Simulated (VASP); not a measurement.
# ZnBr2 (P1) in VASP: single point with r2SCAN

Aim: the single point of ZnBr2 with r2SCAN.

Everything below comes from runs of VASP 6.6.1. Logs are shortened: lines on timing, memory, paths and dates and some standing lists are left out, and cuts for length are marked.

### 1 Starting point

The typed cell holds 6 atoms: a = 6.695 Å, b = 3.955 Å, c = 6.356 Å, α = 106.06°, β = 100.97°, γ = 89.16°.

The cell was built by a generator and needn't be a form met in nature.

### 2 Single point, r2SCAN

POSCAR reads:

```
ZnBr2
1.0
    5.7730830000      3.3911030000     -0.0359580000
   -1.9519310000      3.4388560000      0.0758070000
   -0.0752180000     -2.1965800000      5.9638900000
Zn Br
2 4
Direct
    0.9933450000      0.0189520000      0.0233150000
    0.4729750000      0.5643970000      0.0038830000
    0.1331020000      0.3907390000      0.7670990000
    0.6113340000      0.8545920000      0.7745710000
    0.4036470000      0.1450110000      0.2693740000
    0.8680980000      0.6620440000      0.2405000000
```

INCAR.step1 reads:

```
SYSTEM = ZnBr2
PREC = Accurate
ENCUT = 520
ISMEAR = -1
SIGMA = 0.0433
LREAL = .FALSE.
LASPH = .TRUE.
NELM = 100
NBANDS = 35
GGA = PE
ALGO = Normal
EDIFF = 1E-4
LWAVE = .TRUE.
LCHARG = .FALSE.
```

INCAR.step2 reads:

```
SYSTEM = ZnBr2
PREC = Accurate
ENCUT = 520
EDIFF = 1E-7
ISMEAR = -1
SIGMA = 0.0433
LREAL = .FALSE.
LASPH = .TRUE.
NELM = 100
ALGO = Normal
ISIF = 2
LWAVE = .FALSE.
LCHARG = .FALSE.
METAGGA = R2SCAN
LMIXTAU = .TRUE.
NBANDS = 35
ISTART = 1
```

KPOINTS reads:

```
Automatic mesh
0
Gamma
  3 5 3
  0 0.5 0
```

Potentials or basis: VASP PAW PBE potentials, release 64 (Zn, Br).

The run is started by

```console
cat potpaw_PBE.64/Zn/POTCAR potpaw_PBE.64/Br/POTCAR > POTCAR
cp INCAR.step1 INCAR
mpirun -np 1 vasp_std > vasp.out
cp INCAR.step2 INCAR
mpirun -np 1 vasp_std > vasp.out
```

OUTCAR:

```text
SYSTEM = ZnBr2
   PREC = Accurate
   ENCUT = 520
   EDIFF = 1E-7
   ISMEAR = -1
   LREAL = .FALSE.
   LASPH = .TRUE.
   NELM = 100
   ISIF = 2
   METAGGA = R2SCAN
   ISTART = 1

 ion  position               nearest neighbor table
   1  0.993  0.019  0.023-   6 2.48   4 2.72   6 2.74   3 2.76   3 2.82   5 2.87
   2  0.473  0.564  0.004-   4 2.40   3 2.47   5 2.54   6 2.76   5 2.77
   3  0.133  0.391  0.767-   2 2.47   1 2.76   1 2.82
   4  0.611  0.855  0.775-   2 2.40   1 2.72
   5  0.404  0.145  0.269-   2 2.54   2 2.77   1 2.87
   6  0.868  0.662  0.240-   1 2.48   1 2.74   2 2.76

  LATTYP: Found a triclinic cell.
 ALAT       =     6.3559897243
 B/A-ratio  =     0.6222374966
 C/A-ratio  =     1.0534115657
 COS(alpha) =     0.0147328918
 COS(beta)  =     0.1902775213
 COS(gamma) =     0.2766699101

  Lattice vectors:

 A1 = (   0.0752180000,   2.1965800000,  -5.9638900000)
 A2 = (  -1.9519310000,   3.4388560000,   0.0758070000)
 A3 = (   5.7730830000,   3.3911030000,  -0.0359580000)

Analysis of symmetry for initial positions (statically):
=====================================================================
 Subroutine PRICEL returns:
 Original cell was already a primitive cell.

 Routine SETGRP: Setting up the symmetry group for a
 triclinic supercell.

 Subroutine GETGRP returns: Found  1 space group operations
 (whereof  1 operations were pure point group operations)
 out of a pool of  2 trial point group operations.

The static configuration has the point symmetry C_1 .

Analysis of symmetry for dynamics (positions and initial velocities):
=====================================================================
 Subroutine PRICEL returns:
 Original cell was already a primitive cell.

 Routine SETGRP: Setting up the symmetry group for a
 triclinic supercell.

 Subroutine GETGRP returns: Found  1 space group operations
 (whereof  1 operations were pure point group operations)
 out of a pool of  2 trial point group operations.

The dynamic configuration has the point symmetry C_1 .

 Subroutine INISYM returns: Found  1 space group operations
 (whereof  1 operations are pure point group operations),
 and found     1 'primitive' translations

----------------------------------------------------------------------------------------

                                     Primitive cell

  volume of cell :     158.6546

  direct lattice vectors                    reciprocal lattice vectors
     5.773083000  3.391103000 -0.035958000     0.130317528  0.073337929  0.028654930
    -1.951931000  3.438856000  0.075807000    -0.126975082  0.216995458  0.078320873
    -0.075218000 -2.196580000  5.963890000     0.002399702 -0.002316054  0.166853028

  length of vectors
     6.695473087  3.954935135  6.355989724     0.152257068  0.263332222  0.166886355

  position of ions in fractional coordinates (direct lattice)
     0.993345000  0.018952000  0.023315000
     0.472975000  0.564397000  0.003883000
     0.133102000  0.390739000  0.767099000
     0.611334000  0.854592000  0.774571000
     0.403647000  0.145011000  0.269374000
     0.868098000  0.662044000  0.240500000

  ion indices of the primitive-cell ions
   primitive index   ion index
                 1           1
                 2           2
                 3           3
                 4           4
                 5           5
                 6           6

----------------------------------------------------------------------------------------

 KPOINTS: Automatic mesh

Automatic generation of k-mesh.
 Grid dimensions read from file:
 generate k-points for:    3    5    3

 Generating k-lattice:

  Cartesian coordinates                     Fractional coordinates (reciprocal lattice)
     0.043439176  0.024445976  0.009551643     0.333333333 -0.000000000  0.000000000
    -0.025395016  0.043399092  0.015664175    -0.000000000  0.200000000  0.000000000
     0.000799901 -0.000772018  0.055617676     0.000000000  0.000000000  0.333333333

  Length of vectors
     0.050752356  0.052666444  0.055628785

  Shift w.r.t. Gamma in fractional coordinates (k-lattice)
     0.000000000  0.500000000  0.000000000

 Subroutine IBZKPT returns following result:
 ===========================================

 Found     23 irreducible k-points:

 Following reciprocal coordinates:
            Coordinates               Weight
  0.000000  0.100000  0.000000      2.000000
  0.333333  0.100000  0.000000      2.000000
 -0.333333  0.100000  0.000000      2.000000
  0.000000  0.300000  0.000000      2.000000
  0.333333  0.300000 -0.000000      2.000000
 -0.333333  0.300000  0.000000      2.000000
[... 15 lines left out ...]
  0.333333 -0.100000  0.333333      2.000000
 -0.333333 -0.100000  0.333333      2.000000
   k-points           NKPTS =     23   k-points in BZ     NKDIM =     23   number of bands    NBANDS=     35
   number of dos      NEDOS =    301   number of ions     NIONS =      6
   total plane-waves  NPLWV =  72000
   dimension x,y,z NGX =    50 NGY =   30 NGZ =   48
   dimension x,y,z NGXF=   100 NGYF=   60 NGZF=   96
   ions per type =               2   4
   NGX,Y,Z   is equivalent  to a cutoff of  12.41, 12.61, 12.55 a.u.
   NGXF,Y,Z  is equivalent  to a cutoff of  24.83, 25.22, 25.11 a.u.
 SYSTEM =  ZnBr2
   PREC   = accura    normal or accurate (medium, high low for compatibility)
   ISTART =      1    job   : 0-new  1-cont  2-samecut
   ICHARG =      0    charge: 1-file 2-atom 10-const
   ISPIN  =      1    spin polarized calculation?
   LNONCOLLINEAR =      F non collinear calculations
   LSORBIT =      F    spin-orbit coupling
   LASPH  =      T    aspherical Exc in radial PAW
   ENCUT  =  520.0 eV  38.22 Ry    6.18 a.u.  12.45  7.35 11.82*2*pi/ulx,y,z
   NELM   =    100;   NELMIN=  2; NELMDL=  0     # of ELM steps
   EDIFF  = 0.1E-06   stopping-criterion for ELM
   LREAL  =      F    real-space projection
   EDIFFG = 0.1E-05   stopping-criterion for IOM
   NSW    =      0    number of steps for IOM
   IBRION =     -1    ionic relax: 0-MD 1-quasi-New 2-CG
   NFREE  =      0    steps in history (QN), initial steepest desc. (CG)
   ISIF   =      2    stress and relaxation
   ISYM   =      2    0-nonsym 1-usesym 2-fastsym
   POTIM  = 0.5000    time-step for ionic-motion
   TEBEG  =    0.0;   TEEND  =   0.0 temperature during run
   PSTRESS=    0.0 pullay stress
   NELECT =      52.0000    total number of electrons
   NUPDOWN=      -1.0000    fix difference up-down
   EMIN   =  10.00;   EMAX   =-10.00  energy-range for DOS
   EFERMI =   0.00;   METHOD = LEGACY
   ISMEAR =    -1;   SIGMA  =   0.04  broadening in eV -4-tet -1-fermi 0-gaus
   EFERMI_NEDOS =   21; number of points for ismear=-14 and -15
   IALGO  =     38    algorithm
   IMIX   =      4    mixing-type and parameters
     AMIX     =   0.40;   BMIX     =  1.00
     AMIX_MAG =   1.60;   BMIX_MAG =  1.00
  volume/ion in A,a.u.               =      26.44       178.44
  Fermi-wavevector in a.u.,A,eV,Ry     =   1.128734  2.132999 17.334382  1.274041
  Thomas-Fermi vector in A             =   2.265425
   LORBIT       =      0    0 simple, 1 ext, 2 COOP (PROOUT), +10 PAW based schemes
   METAGGA = R2SCAN    functional components
   LHFCALC =     F    Hartree Fock is set to
   AEXX    =    0.0000 exact exchange contribution
   IVDW    =     0    specifies the selected vdW correction
   LEPSILON=     F    determine dielectric tensor
   LRPA    =     F    only Hartree local field effects (RPA)
 non-spin polarized calculation
  energy-cutoff  :      520.00
  volume of cell :      158.65
 maximum number of plane-waves:      4288
 NGX is ok and might be reduce to    50
   NGX = 25   NGY = 15   NGZ = 23

 number of electron      51.9999995 magnetization

 Free energy of the ion-electron system (eV)
  ---------------------------------------------------
  ext. energy  EPLUGINS =         0.00000000
  ---------------------------------------------------
  free energy    TOTEN  =       -76.20725223 eV

  energy without entropy =      -76.20725223  energy(sigma->0) =      -76.20725223

 E-fermi :   0.8110     XC(G=0):  -9.2625

 val. band max:       -0.1914490357   @ k =   0.0000   0.1000   0.0000
 cond. band min:       3.1188662999   @ k =   0.0000   0.1000   0.0000
 fundamental gap:      3.3103153356
 Fermi energy:         0.8109658487

 k-point     1 :       0.0000    0.1000    0.0000
  band No.  band energies     occupation
      1     -14.9639      2.00000
      2     -14.3120      2.00000
      3     -14.1356      2.00000
      4     -13.9622      2.00000
      5      -6.2606      2.00000
      6      -6.1632      2.00000
[... 27 lines left out ...]
     34       9.2334      0.00000
     35       9.5636      0.00000

 k-point     2 :       0.3333    0.1000    0.0000
  band No.  band energies     occupation
      1     -14.8281      2.00000
      2     -14.5173      2.00000
      3     -14.1067      2.00000
      4     -13.9445      2.00000
      5      -6.2461      2.00000
      6      -6.1595      2.00000
[... 27 lines left out ...]
     34       9.1207      0.00000
     35       9.5146      0.00000

 k-point     3 :      -0.3333    0.1000    0.0000
  band No.  band energies     occupation
      1     -14.8330      2.00000
      2     -14.5121      2.00000
      3     -14.1049      2.00000
      4     -13.9456      2.00000
      5      -6.2525      2.00000
      6      -6.1638      2.00000
[... 27 lines left out ...]
     34       8.9773      0.00000
     35       9.3599      0.00000
[... 685 lines left out ...]
 k-point    22 :       0.3333   -0.1000    0.3333
  band No.  band energies     occupation
      1     -14.7240      2.00000
      2     -14.5321      2.00000
      3     -14.1762      2.00000
      4     -13.9893      2.00000
      5      -6.2493      2.00000
      6      -6.1667      2.00000
[... 27 lines left out ...]
     34       8.8001      0.00000
     35       9.3824      0.00000

 k-point    23 :      -0.3333   -0.1000    0.3333
  band No.  band energies     occupation
      1     -14.7849      2.00000
      2     -14.4499      2.00000
      3     -14.1380      2.00000
      4     -14.0464      2.00000
      5      -6.2417      2.00000
      6      -6.1595      2.00000
[... 27 lines left out ...]
     34       8.6055      0.00000
     35       9.0609      0.00000

------------------------ aborting loop because EDIFF is reached ----------------------------------------

  FORCE on cell =-STRESS in cart. coord.  units (eV):
  Direction    XX          YY          ZZ          XY          YZ          ZX
  --------------------------------------------------------------------------------------
  -------------------------------------------------------------------------------------
  Total       -1.0974268     -3.2565594      1.1819937      0.1124492     -1.1912037      0.3600131
  in kB      -11.0823909    -32.8864443     11.9363923      1.1355709    -12.0293997      3.6356009
  external PRESSURE =     -10.6774810 kB  Pullay stress =       0.0000000 kB

 VOLUME and BASIS-vectors are now :
 -----------------------------------------------------------------------------
  energy-cutoff  :      520.00
  volume of cell :      158.65
      direct lattice vectors                 reciprocal lattice vectors
     5.773083000  3.391103000 -0.035958000     0.130317528  0.073337929  0.028654930
    -1.951931000  3.438856000  0.075807000    -0.126975082  0.216995458  0.078320873
    -0.075218000 -2.196580000  5.963890000     0.002399702 -0.002316054  0.166853028

 POSITION                                       TOTAL-FORCE (eV/Angst)
 -----------------------------------------------------------------------------------
      5.69592      3.38250      0.10477        -0.064241      0.225950     -0.143276
      1.62857      3.53626      0.04894         0.255105     -0.299291      0.470248
     -0.05199      0.11006      4.59973        -0.397520     -0.379646      0.334418
      1.80292      3.31051      4.66226         0.187022      0.843538     -0.417905
      2.02697      1.27578      1.60300        -0.625075     -0.151886     -0.451727
      3.70125      4.69221      1.45329         0.644709     -0.238665      0.208243
 -----------------------------------------------------------------------------------
    total drift:                                0.013735      0.002090      0.042799

  FREE ENERGIE OF THE ION-ELECTRON SYSTEM (eV)
  ---------------------------------------------------
  free  energy   TOTEN  =       -76.2072522327 eV

  energy  without entropy=      -76.2072522326  energy(sigma->0) =      -76.20725223
```

It took 5.3 min on 1 thread of Intel Xeon Platinum 8488C (Sapphire Rapids), shared host; peak memory 0.33 GiB.

What came out:

```yaml
Free_energy: -76.2073 eV
Pressure: -1.1 GPa
Largest_force: 0.960 eV/Å
Band_gap_on_the_k_mesh: 3.31 eV, direct
```

Forces in eV/Å, atoms in the order of the input:
```
Zn  -0.064  0.226 -0.143
Zn   0.255 -0.299  0.470
Br  -0.398 -0.380  0.334
Br   0.187  0.844 -0.418
Br  -0.625 -0.152 -0.452
Br   0.645 -0.239  0.208
```

Stress tensor (GPa, compression positive):
```
-1.11  0.11  0.36
 0.11 -3.29 -1.20
 0.36 -1.20  1.19
```

Caveat: the PAW data sets were made with another functional, which shifts forces and pressure a little. r2SCAN opens gaps a little over a GGA but as a rule still falls short of measured ones.
